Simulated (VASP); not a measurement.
Data:

```yaml
crystal:
  lattice:
    - [4.64116, 0.00000, 0.00000]
    - [0.00000, 4.64116, 0.00000]
    - [0.00000, 0.00000, 2.96856]
  atoms:
    - { symbol: Ti, position: [0.00000, 0.00000, 0.00000] }
    - { symbol: Ti, position: [0.50000, 0.50000, 0.50000] }
    - { symbol: O, position: [0.30484, 0.30484, 0.00000] }
    - { symbol: O, position: [0.80484, 0.19516, 0.50000] }
    - { symbol: O, position: [0.19516, 0.80484, 0.50000] }
    - { symbol: O, position: [0.69516, 0.69516, 0.00000] }
```

The numbers are results of PW91 GGA, VASP's PBE PAW potentials (set 64) (plane waves; VASP), not measurements. Settings: 520 eV cut-off, 6×6×8 Γ-centred mesh, tetrahedra with Blöchl corrections, potentials Ti_sv O.

Tabulate the total density of states (states/eV per cell) against energy (eV; zero at the valence-band maximum or, without a gap, the Fermi level).

(E (eV), DOS (states/eV)): (-9.93, 0.00); (-9.63, 0.00); (-9.42, 0.00); (-9.12, 0.00); (-8.91, 0.00); (-8.61, 0.00); (-8.40, 0.00); (-8.10, 0.00); (-7.90, 0.00); (-7.59, 0.00); (-7.39, 0.00); (-7.08, 0.00); (-6.88, 0.00); (-6.57, 0.00); (-6.37, 0.00); (-6.06, 0.00); (-5.86, 0.00); (-5.55, 0.05); (-5.35, 0.94); (-5.04, 2.02); (-4.74, 6.11); (-4.53, 6.15); (-4.23, 7.74); (-4.02, 8.11); (-3.72, 3.56); (-3.51, 3.83); (-3.21, 4.25); (-3.01, 3.86); (-2.70, 4.99); (-2.50, 6.74); (-2.19, 4.55); (-1.99, 5.74); (-1.68, 5.68); (-1.48, 5.85); (-1.17, 5.27); (-0.97, 5.98); (-0.66, 2.48); (-0.46, 1.30); (-0.15, 0.52); (0.05, 0.02); (0.36, 0.00); (0.66, 0.00); (0.87, 0.00); (1.17, 0.00); (1.38, 0.00); (1.68, 0.00); (1.89, 0.53)The table stops at the foot of the conduction band, because the run held too few empty bands to give the density of states higher up.
Within 2 eV below the valence-band maximum the largest weight inside VASP's projection spheres is O p.

The compound is TiO2 in the rutile structure. It was relaxed first.
